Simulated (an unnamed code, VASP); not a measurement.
**Two plane-wave programs on Cu3GeS4**

```
CELL_PARAMETERS angstrom
5.37526 0.00000 0.00000
0.00000 5.37526 0.00000
0.00000 0.00000 5.37526
ATOMIC_POSITIONS crystal
Ge 0.00000 0.00000 0.00000
Cu 0.50000 0.00000 0.00000
Cu 0.00000 0.50000 0.00000
Cu 0.00000 0.00000 0.50000
S 0.23500 0.23500 0.23500
S 0.23500 0.76500 0.76500
S 0.76500 0.76500 0.23500
S 0.76500 0.23500 0.76500
```

The cell was built by a generator and needn't be a form met in nature.

Alike in both runs: task single point; functional PBE; k mesh 4 × 4 × 4; no spin polarisation.

```csv
,VASP,unnamed code
version,VASP 6.6.1,unnamed code
potentials or method,"VASP PAW PBE potentials, release 64 (Ge_d, Cu, S)",PAW plane waves
plane-wave cutoff (eV),520,420
occupations,"fermi-dirac, width 0.1 eV",fermi-dirac
valence electrons in the cell,71,95
```

```csv
,VASP,unnamed code,unnamed code less VASP
gap on the k mesh at the Fermi level (eV),none,none,-
pressure (GPa),9.1,9.2,+0.09
rms of the force components (eV/Å),0.561,0.575,+0.0141
```

Atom by atom the forces differ by 0.014 eV/Å (rms over components). A gap of «none» marks a metal or a gap that the smearing closes. The two sets of potentials don't hold the same shells in valence.

Caveats: the run has no spin polarisation; forces of over 1 eV/Å show positions far from the minimum, so gaps and moduli don't describe the material at rest.
